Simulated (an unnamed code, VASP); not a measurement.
# Ir (Ir wire along [110], 4 atoms a period) in two plane-wave programs, part 2 of 2

One calculation is typed for both programs; each brings its own data sets. How far apart do they land? Of the first pair: The structure shown is the start of the unnamed-code relaxation below; VASP solves that cell, so the two are compared at the walk's first step.

VASP 6.6.1 and the unnamed code.

So far: Starting point; the unnamed code: relaxation, PBE; VASP: single point, PBE, start cell, pair 1.

### 3. VASP: single point, PBE, start cell, pair 1 (continued)

Level of this step: PBE; plane waves and PAW (Ir) (VASP).

Numbers of over 12 decimals in the logs are rounded to 6 here.

OUTCAR, selected parts (step 3):

```text
ion  position               nearest neighbor table
   1  0.319  0.500  0.000-   4 2.74   3 2.74   4 2.74   3 2.74
   2  0.681  0.500  0.000-   4 2.74   3 2.74   4 2.74   3 2.74
   3  0.500  0.357  0.500-   4 2.74   2 2.74   1 2.74   1 2.74   2 2.74
   4  0.500  0.643  0.500-   1 2.74   2 2.74   3 2.74   1 2.74   2 2.74

  LATTYP: Found a simple orthorhombic cell.
 ALAT       =     2.7365030000
 B/A-ratio  =     3.4851048948
 C/A-ratio  =     3.8991369642

 Subroutine GETGRP returns: Found  8 space group operations
 (whereof  4 operations were pure point group operations)

The static configuration has the point symmetry C_2v.
 The point group associated with its full space group is D_2h.

 Found     16 irreducible k-points:

   k-points           NKPTS =     16   k-points in BZ     NKDIM =     16   number of bands    NBANDS=     24

   dimension x,y,z NGX =    70 NGY =   64 NGZ =   18
   dimension x,y,z NGXF=   140 NGYF=  128 NGZF=   36

   ENCUT  =  400.0 eV  29.40 Ry    5.42 a.u.  17.40 15.55  4.46*2*pi/ulx,y,z

   NELECT =      36.0000    total number of electrons

 k-points in reciprocal lattice and weights: Automatic mesh
   0.00000000  0.00000000  0.00000000       0.033
   0.00000000  0.00000000  0.03333333       0.067
   0.00000000  0.00000000  0.06666667       0.067
   0.00000000  0.00000000  0.10000000       0.067
   0.00000000  0.00000000  0.13333333       0.067
   0.00000000  0.00000000  0.16666667       0.067
   0.00000000  0.00000000  0.20000000       0.067
   0.00000000  0.00000000  0.23333333       0.067
   0.00000000  0.00000000  0.26666667       0.067
[...]
0.00000000  0.00000000  0.46666667       0.067
   0.00000000  0.00000000  0.50000000       0.033

 average (electrostatic) potential at core
       1 -60.1891       2 -60.1891       3 -60.4768       4 -60.4768

 E-fermi :  -2.0396

 k-point     1 :       0.0000    0.0000    0.0000
  band No.  band energies     occupation
    ...
     15      -2.7630      2.00000
     16      -2.6876      2.00000
     17      -2.5817      1.99996
     18      -2.5688      1.99995
     19      -2.3457      1.99562
     20      -1.6119      0.00039
     21      -1.4042      0.00001
     22      -1.1636      0.00000
     23      -1.1479      0.00000
     24      -1.1228      0.00000

 k-point     2 :       0.0000    0.0000    0.0333
  band No.  band energies     occupation
    ...
     15      -2.8569      2.00000
     16      -2.7260      2.00000
     17      -2.5363      1.99990
     18      -2.4963      1.99978
     19      -2.2620      1.97684
     20      -1.6368      0.00063
     21      -1.5693      0.00016
     22      -1.2923      0.00000
     23      -1.2128      0.00000
     24      -0.9900      0.00000

 k-point     3 :       0.0000    0.0000    0.0667
  band No.  band energies     occupation
    ...
     15      -2.9691      2.00000
     16      -2.6543      1.99999
     17      -2.4700      1.99963
     18      -2.4474      1.99943
     19      -2.0654      1.25217
     20      -1.8292      0.02929
     21      -1.7030      0.00238
     22      -1.5636      0.00015
     23      -1.3407      0.00000
     24      -0.8051      0.00000

  Total       -9.1964778     -7.8343637    -16.4310295      0.0000000      0.0000000      0.0000000
  in kB      -52.9127066    -45.0756691    -94.5373071      0.0000000      0.0000000      0.0000000
  external PRESSURE =     -64.1752276 kB  Pullay stress =       0.0000000 kB

  energy-cutoff  :      400.00
  volume of cell :      278.47
      direct lattice vectors                 reciprocal lattice vectors
    10.670000000  0.000000000  0.000000000     0.093720712  0.000000000  0.000000000
     0.000000000  9.537000000  0.000000000     0.000000000  0.104854776  0.000000000
     0.000000000  0.000000000  2.736503000     0.000000000  0.000000000  0.365429894

 POSITION                                       TOTAL-FORCE (eV/Angst)
 -----------------------------------------------------------------------------------
      3.40000      4.76825      0.00000         2.385100     -0.000000     -0.000000
      7.27000      4.76825      0.00000        -2.385100     -0.000000     -0.000000
      5.33500      3.40000      1.36825         0.000000      2.932817      0.000000
      5.33500      6.13650      1.36825         0.000000     -2.932817      0.000000
 -----------------------------------------------------------------------------------
    total drift:                                0.000000      0.000303     -0.000082

  FREE ENERGIE OF THE ION-ELECTRON SYSTEM (eV)
  ---------------------------------------------------
  free  energy   TOTEN  =       -26.7468522588 eV

  energy  without entropy=      -26.6472839920  energy(sigma->0) =      -26.69706813

 total charge
# of ion       s       p       d       tot
------------------------------------------
    1        0.626   0.348   6.880   7.854
    2        0.626   0.348   6.880   7.854
    3        0.619   0.417   6.835   7.872
    4        0.619   0.417   6.835   7.872
--------------------------------------------------
tot          2.490   1.532  27.431  31.453

[... 3 further parts left out ...]
```

### 4. Comparison

Known differences besides the potentials themselves: the data sets hold 68 valence electrons in the unnamed code (on its PAW soft_1 files) and 36 in VASP; the cutoff is 420 eV in the unnamed code and 400 eV in VASP. Total energies have different zeros and are not compared.

Forces (eV/Å; atoms numbered as in POSCAR):

| atom | unnamed code x, y, z | VASP x, y, z |
| --- | --- | --- |
| Ir1 | 2.427, 0.000, 0.000 | 2.385, 0.000, 0.000 |
| Ir2 | -2.427, 0.000, 0.000 | -2.385, 0.000, 0.000 |
| Ir3 | 0.000, 2.965, 0.000 | 0.000, 2.933, 0.000 |
| Ir4 | 0.000, -2.965, 0.000 | 0.000, -2.933, 0.000 |

The forces differ by 22 meV/Å r.m.s., which is 1.4 % of the r.m.s. force of 1.543 eV/Å (both taken over all components).

### 5. The unnamed code: relaxation, PBE

This run makes the geometry at which the two programs are then compared. The cell compared in this pair holds 262.66 Å³, against 278.47 Å³ for the pair before.

The structure compared here is the end of the unnamed-code relaxation.

This is the run of step 2 again, met here at its other cell.

### 6. VASP: single point, PBE, cell relaxed in part, pair 2

The same cell, functional, mesh and smearing now go to VASP, with its own data sets.

Contents of INCAR:

```
SYSTEM = Ir
PREC = Accurate
ENCUT = 500
EDIFF = 1E-06
NELM = 120
ISMEAR = -1
SIGMA = 0.05
LREAL = .FALSE.
ALGO = Normal
GGA = PE
NBANDS = 24
LASPH = .TRUE.
LORBIT = 11
LWAVE = .FALSE.
LCHARG = .FALSE.
ISIF = 2
GGA_COMPAT = .FALSE.
```

Contents of POSCAR:

```
Ir
1.0
   10.6700000000      0.0000000000      0.0000000000
    0.0000000000      9.5370000000      0.0000000000
    0.0000000000      0.0000000000      2.5812132543
Ir
4
Direct
    0.3228596626      0.4999739562      0.0000000000
    0.6771403374      0.4999739562      0.0000000000
    0.5000000000      0.3694800082      0.5000000000
    0.5000000000      0.6304679043      0.5000000000
```

Contents of KPOINTS:

```
Automatic mesh
0
Gamma
1 1 30
0 0 0
```

PAW data sets: Ir (PBE family, release 64).

On the command line:

```
> mpirun -np 1 vasp_std
```

The program printed:

```text
[... set-up lines as in an earlier step ...]
 entering main loop
       N       E                     dE             d eps       ncg     rms          rms(c)
DAV:   1     0.285696984585E+03    0.28570E+03   -0.12802E+04   768   0.115E+03
DAV:   2     0.633907691229E+01   -0.27936E+03   -0.25832E+03   832   0.327E+02
DAV:   3    -0.280774501364E+02   -0.34417E+02   -0.32454E+02  1080   0.986E+01
DAV:   4    -0.296244776368E+02   -0.15470E+01   -0.15074E+01   888   0.261E+01
[...]
DAV:  17    -0.277912557612E+02   -0.95401E-05   -0.11574E-06   576   0.424E-03    0.107E-03
DAV:  18    -0.277912575271E+02   -0.17659E-05   -0.19106E-07   584   0.190E-03    0.397E-04
DAV:  19    -0.277912579434E+02   -0.41627E-06   -0.56508E-08   480   0.108E-03
   1 F= -.27791258E+02 E0= -.27768421E+02  d E =-.456732E-01
```

From OUTCAR (step 6):

```text
  Total        0.3906660      0.3861452      0.3844006      0.0000000      0.0000000      0.0000000
  in kB        2.3829562      2.3553809      2.3447391      0.0000000      0.0000000      0.0000000
  external PRESSURE =       2.3610254 kB  Pullay stress =       0.0000000 kB

 POSITION                                       TOTAL-FORCE (eV/Angst)
 -----------------------------------------------------------------------------------
      3.44491      4.76825      0.00000        -0.101826     -0.000000      0.000000
      7.22509      4.76825      0.00000         0.101826     -0.000000      0.000000
      5.33500      3.52373      1.29061         0.000000     -0.096468      0.000000
      5.33500      6.01277      1.29061         0.000000      0.096468      0.000000
 -----------------------------------------------------------------------------------
    total drift:                                0.000000     -0.000001     -0.000000

  FREE ENERGIE OF THE ION-ELECTRON SYSTEM (eV)
  ---------------------------------------------------
  free  energy   TOTEN  =       -27.7912579434 eV

  energy  without entropy=      -27.7455847101  energy(sigma->0) =      -27.76842133

[... 1 part as in an earlier step ...]

[... 2 further parts left out ...]
[key lines of the parts left out:]
E-fermi :  -1.7377
```

### 7. Side by side

What differs besides the data sets and the points named for the pairs above, as far as they apply: the data sets hold 68 valence electrons in the unnamed code (on its PAW soft_1 files) and 36 in VASP; the cutoff is 420 eV in the unnamed code and 500 eV in VASP; the unnamed code's pressure holds a Pulay correction, VASP's none. Total energies have different zeros and are not compared.

Compared:

| quantity | unnamed code | VASP | difference |
| --- | --- | --- | --- |
| pressure (GPa) | 0.07 | 0.24 | -0.16 |

Forces (eV/Å; atoms numbered as in POSCAR):

| atom | unnamed code x, y, z | VASP x, y, z |
| --- | --- | --- |
| Ir1 | -0.018, 0.000, 0.000 | -0.102, 0.000, 0.000 |
| Ir2 | 0.018, 0.000, 0.000 | 0.102, 0.000, 0.000 |
| Ir3 | 0.000, 0.004, 0.000 | 0.000, -0.096, 0.000 |
| Ir4 | 0.000, -0.004, 0.000 | 0.000, 0.096, 0.000 |

The forces differ by 53 meV/Å r.m.s., where the r.m.s. force is 0.008 eV/Å in the unnamed code and 0.057 eV/Å in VASP: the atoms lie near their places of rest in the unnamed code, so a percentage would say little (all taken over all components).

### 8. Summary of results

```yaml
r_m_s_force_difference_single_point_pbe_start_cell_pair_1: 1.4 % of the r.m.s. force
r_m_s_force_difference_single_point_pbe_cell_relaxed_in_part_pair_2: 53 meV/Å
```

The r.m.s. force difference is 53 meV/Å (single point, PBE, cell relaxed in part, pair 2), beyond the 12 meV/Å picked in this series as the mark of a large difference. The data sets hold unlike numbers of valence electrons (68 in the unnamed code and 36 in VASP), so part of the differences may come from the potentials. What causes the difference of the single point, PBE, cell relaxed in part, pair 2 pair stays open here. How closely two codes agree says nothing of how well the functional describes the real material.

[Lines on the potential files, build, host, timing and source positions are cut from VASP's logs without a mark.]

[Logs are printed without paths, hosts, clocks, repeated set-up lines and the standing remarks that a program may print on its own settings, such as how far it seeks lower states.]

[Hosts, paths, dates, database ids (printed as entryN), source tags and the programs' standing remarks are cut or masked in the printed files.]

[VASP runs that did not converge can be left out without a line of their own.]
